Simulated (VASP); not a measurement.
Calculation: PBE GGA, VASP's PBE PAW potentials (set 64) (plane waves; VASP 6.6.1).

A VASP calculation is set up with these files.

### KPOINTS
```
K-points
0
G
  9 9 9
```

### INCAR
```
ALGO=Normal
EDIFF=1E-7
ENCUT=520
GGA=PE
ISIF=2
ISMEAR=1
LASPH=.TRUE.
LCHARG=.FALSE.
LMAXMIX=4
LREAL=.FALSE.
LWAVE=.FALSE.
NELM=100
PREC=Accurate
SIGMA=0.1
SYSTEM=Rb
```

POSCAR:
```
Rb
2.8085640
 -1.0000000950   1.0000000950   1.0000000950
  1.0000000950  -1.0000000950   1.0000000950
  1.0000000950   1.0000000950  -1.0000000950
Rb
1
Cart
  0.0000000000   0.0000000000   0.0000000000
```

POTCAR, in this order: Rb_sv (PBE.64 set). Program: vasp_std.

Output of the run:

OSZICAR:
```
       N       E                     dE             d eps       ncg     rms          rms(c)
DAV:   1     0.481381987715E+02    0.48138E+02   -0.34988E+03   560   0.835E+02
DAV:   2     0.162123909730E+01   -0.46517E+02   -0.45889E+02   648   0.141E+02
DAV:   3    -0.849813892267E+00   -0.24711E+01   -0.24560E+01   688   0.389E+01
DAV:   4    -0.935445521138E+00   -0.85632E-01   -0.85635E-01   944   0.573E+00
DAV:   5    -0.936720180512E+00   -0.12747E-02   -0.12747E-02   784   0.460E-01    0.127E+00
DAV:   6    -0.937156028028E+00   -0.43585E-03   -0.20384E-03   944   0.299E-01    0.768E-01
DAV:   7    -0.938022474979E+00   -0.86645E-03   -0.34356E-03   664   0.403E-01    0.472E-02
DAV:   8    -0.938132589621E+00   -0.11011E-03   -0.11845E-04   848   0.105E-01    0.187E-02
DAV:   9    -0.938143953740E+00   -0.11364E-04   -0.10044E-05   880   0.293E-02    0.481E-03
DAV:  10    -0.938143579788E+00    0.37395E-06   -0.37043E-06   888   0.126E-02    0.912E-04
DAV:  11    -0.938143593042E+00   -0.13254E-07   -0.77927E-08   696   0.218E-03
   1 F= -.93814359E+00 E0= -.93780670E+00  d E =-.101067E-02
```

File OUTCAR:
```
------------------------ aborting loop because EDIFF is reached ----------------------------------------
  FORCE on cell =-STRESS in cart. coord.  units (eV):
  Direction    XX          YY          ZZ          XY          YZ          ZX
  --------------------------------------------------------------------------------------
  Total        0.0419279      0.0419279      0.0419279      0.0000000     -0.0000000      0.0000000
  in kB        0.7580552      0.7580552      0.7580552      0.0000000     -0.0000000      0.0000000
  external PRESSURE =       0.7580552 kB  Pullay stress =       0.0000000 kB
  volume of cell :       88.62
      direct lattice vectors                 reciprocal lattice vectors
    -2.808564267  2.808564267  2.808564267     0.000000000  0.178026904  0.178026904
     2.808564267 -2.808564267  2.808564267     0.178026904  0.000000000  0.178026904
     2.808564267  2.808564267 -2.808564267     0.178026904  0.178026904  0.000000000
 POSITION                                       TOTAL-FORCE (eV/Angst)
 -----------------------------------------------------------------------------------
      0.00000      0.00000      0.00000        -0.000000      0.000000      0.000000
 -----------------------------------------------------------------------------------
    total drift:                               -0.000000     -0.000000      0.000000
  FREE ENERGIE OF THE ION-ELECTRON SYSTEM (eV)
  ---------------------------------------------------
  free  energy   TOTEN  =        -0.9381435930 eV

  energy  without entropy=       -0.9371329201  energy(sigma->0) =       -0.93780670
```
(Selected blocks of OUTCAR.)

File OUTCAR:
```
 val. band max:        0.0253099428   @ k =  -0.3333   0.4444   0.1111

 cond. band min:       0.0685518893   @ k =   0.4444   0.0000   0.0000


 Fermi energy:         0.0650482050

 k-point     1 :       0.0000    0.0000    0.0000
  band No.  band energies     occupation
      1     -28.8175      2.00000
      2     -12.8570      2.00000
      3     -12.8570      2.00000
      4     -12.8570      2.00000
      5      -1.9353      2.00000
      6       3.7761      0.00000
      7       3.7761      0.00000
      8       3.7761      0.00000

 k-point     2 :       0.1111    0.0000    0.0000
  band No.  band energies     occupation
      1     -28.8169      2.00000
      2     -12.8695      2.00000
      3     -12.8611      2.00000
      4     -12.8570      2.00000
      5      -1.7864      2.00000
      6       3.5291      0.00000
      7       3.5771      0.00000
      8       3.9146      0.00000

 k-point     3 :       0.2222    0.0000    0.0000
  band No.  band energies     occupation
      1     -28.8155      2.00000
      2     -12.9010      2.00000
      3     -12.8714      2.00000
      4     -12.8570      2.00000
      5      -1.3569      2.00000
      6       2.7644      0.00000
      7       3.1926      0.00000
      8       4.3222      0.00000

 k-point     4 :       0.3333    0.0000    0.0000
  band No.  band energies     occupation
      1     -28.8139      2.00000
      2     -12.9361      2.00000
      3     -12.8832      2.00000
      4     -12.8570      2.00000
      5      -0.7003      2.00000
      6       1.9157     -0.00000
      7       2.8641      0.00000
      8       4.5855      0.00000

 k-point     5 :       0.4444    0.0000    0.0000
  band No.  band energies     occupation
      1     -28.8129      2.00000
      2     -12.9586      2.00000
      3     -12.8908      2.00000
      4     -12.8570      2.00000
      5       0.0686      0.94074
      6       1.1089     -0.00000
      7       2.6854      0.00000
...
```

The compound is Rb in the bcc structure. This cell is one point of a volume scan, at 0.97 of the reference volume.
